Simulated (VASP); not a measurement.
Data:

```xyz
1
Lattice="-2.6700 2.6700 2.6700 2.6700 -2.6700 2.6700 2.6700 2.6700 -2.6700" Properties=species:S:1:pos:R:3 pbc="T T T"
K      0.0000     0.0000     0.0000
```

All values below come from r2SCAN meta-GGA, VASP's PBE PAW potentials (set 64) (plane waves; VASP). Settings: 480 eV cut-off, 10×10×10 Γ-centred mesh, first-order Methfessel-Paxton smearing of 0.10 eV, potentials K_sv.

Energy and stress use the plane-wave basis of the starting cell.

Task: The ions, cell shape and volume at an external pressure of 15.0 GPa are relaxed. Predict the relaxed structure.

Result: 
```xyz
1
Lattice="-1.9850 1.9850 1.9850 1.9850 -1.9850 1.9850 1.9850 1.9850 -1.9850" Properties=species:S:1:pos:R:3 pbc="T T T"
K      0.0000     0.0000     0.0000
```
Space group Im-3m (229), at a tolerance of 0.03 Å.

Task: How do energy and volume change from the first to the last step?

Result: The energy (σ→0) changes by +1088.4 meV/atom and the volume by -58.9 %, in 4 ionic steps.

| step | E(σ→0) (eV) | max force (eV/Å) | pressure (GPa) | volume (Å³) |
|---|---|---|---|---|
| 1 | -6.0077 | 0.000 | 0.00 | 76.14 |
| 2 | -3.5351 | 0.000 | 31.33 | 21.51 |
| 3 | -4.7983 | 0.000 | 16.47 | 30.05 |
| 4 | -4.9193 | 0.000 | 14.95 | 31.28 |

The crystal is K in the bcc structure. This run relaxes it under an external pressure of 15 GPa. Symmetry was kept, so the cell stays bcc, though real K is fcc at this pressure.
